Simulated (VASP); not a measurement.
VASP runs on GeTe (space group R3m) share one base input (LDA (Ceperley-Alder, Perdew-Zunger), plane waves, VASP's LDA PAW potentials (set 64)) and change the settings named in each case.

POSCAR:
```
GeTe
1
    2.0651720000     1.1923270000     3.6275210000
   -2.0651720000     1.1923270000     3.6275210000
    0.0000000000    -2.3846560000     3.6275210000
Ge Te
1 1
Direct
  0.9922300000   0.9922300000   0.9922300000
  0.5287770000   0.5287770000   0.5287770000
```

**KPOINTS**
```
K-points
0
G
5 5 5
0 0 0
```

INCAR:
```
# general
SYSTEM   =  GeTe
PREC     =  Accurate
ENCUT    =  300
LREAL    =  .False.
LASPH    =  .True.

# electronic loop
EDIFF    =  1E-6   # SCF stop (eV)
NELM     =  100
ALGO     =  Normal   # blocked Davidson
LMAXMIX  =  4   # l cut-off of mixed one-centre charges

# smearing
ISMEAR   =  -1   # Fermi-Dirac
SIGMA    =  0.01

# ions
ISIF     =  2

# output
LWAVE    =  .False.
LCHARG   =  .False.
```

POTCAR, in this order: Ge_d Te (LDA.64 set). Program: vasp_std.

```
change                                                                                                                                                                    E(σ→0) (eV/atom)  pressure (GPa)  largest force (eV/Å)
------------------------------------------------------------------------------------------------------------------------------------------------------------------------  ----------------  --------------  --------------------
base run                                                                                                                                                                           -4.5862           -1.48                 0.147
ISYM = 0                                                                                                                                                                           -4.5862           -1.48                 0.147
KPOINTS 15×15×15 Γ-centred mesh                                                                                                                                                    -4.5704           -1.30                 0.277
ENCUT = 210                                                                                                                                                                        -4.1017          -42.47                 0.132
AEXX = 0.25, GGA = PE, HFSCREEN = 0.2, ISYM = 3, LHFCALC = .TRUE., PRECFOCK = Fast, KPOINTS 3×3×3 Γ-centred mesh shifted by (0.5, 0.5, 0.5), POTCAR Ge_d Te (PBE.64 set)           -4.7226            0.87                 0.360
NBANDS = 18                                                                                                                                                                        -4.5862           -1.48                 0.147
ENCUT = 180                                                                                                                                                                        -2.0795         -135.20                 0.060
```
 Energies of different potentials or functionals have different zeros. The huge negative pressures at ENCUT = 210 and 180 are Pulay stress from too small a basis, not a real tension of the crystal, and the pressures at 300 eV can hold some of it too. Forces aren't converged on the 5×5×5 mesh (0.147 eV/Å against 0.277 on 15×15×15), so the hybrid's row, on a 3×3×3 mesh, mixes the effects of mesh and functional.  Unless said otherwise, spin-orbit coupling is left out, though it shifts the bands of the heavy elements here.

Left out are runs that ran out of time, are held back, or changed the cell or the kind of run, fixed moments of cells without a moment, rows past the twelfth, gaps on odd meshes, pressures of charged cells and columns that move by less than the noise.

The structure comes from a computed database's GeTe entry; how it stands against other phases isn't given here. The cell was not relaxed at this level, forces remain on its atoms, its lattice was scaled by up to 2.5 %.
